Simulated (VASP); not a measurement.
A run of VASP 6.6.1 is set up as follows.

Contents of INCAR:

```
PREC = Accurate
ENCUT = 520
EDIFF = 1E-6
ISMEAR = 0
SIGMA = 0.1
LREAL = False
LASPH = True
NELM = 150
ALGO = Fast
ISIF = 2
LWAVE = False
LCHARG = False
ISPIN = 2
MAGMOM = 3 3 3 3 0
LORBIT = 11
LMAXMIX = 4
GGA = PE
NBANDS = 37
```

The input KPOINTS:

```
Automatic mesh
0
Gamma
  6 6 6
```

File POSCAR:

```
Co4Ru
1.0
   -2.8263944502      2.8263944502      1.7789622692
    2.8263944502     -2.8263944502      1.7789622692
    2.8263944502      2.8263944502     -1.7789622692
Co Ru
4 1
Direct
    0.4003456048      0.1961233917      0.5964689965
    0.8038766083      0.4003456048      0.2042222130
    0.1961233917      0.5996543952      0.7957777870
    0.5996543952      0.8038766083      0.4035310035
    0.0000000000      0.0000000000      0.0000000000
```

Potentials or basis: VASP PAW PBE potentials, release 64 (Co, Ru_pv).

The run is started by

```bash
$ cat potpaw_PBE.64/Co/POTCAR potpaw_PBE.64/Ru_pv/POTCAR > POTCAR
$ mpirun -np 1 vasp_std > vasp.out
```

Task: What does it give for the largest force?

Result: 0.015 eV/Å.

Task: Estimate the site moments.

Result: Co +1.26; Ru +0.18 μB.

Forces in eV/Å, atoms in the order of the input:
```
Co   0.010 -0.011  0.000
Co  -0.011 -0.010  0.000
Co   0.011  0.010  0.000
Co  -0.010  0.011  0.000
Ru   0.000  0.000  0.000
```

The PBE single point behind this (5 atoms in its input) took 4.5 min of wall time on one MPI rank of Intel Xeon Platinum 8488C (Sapphire Rapids). The host was shared with other jobs, which can slow a run.
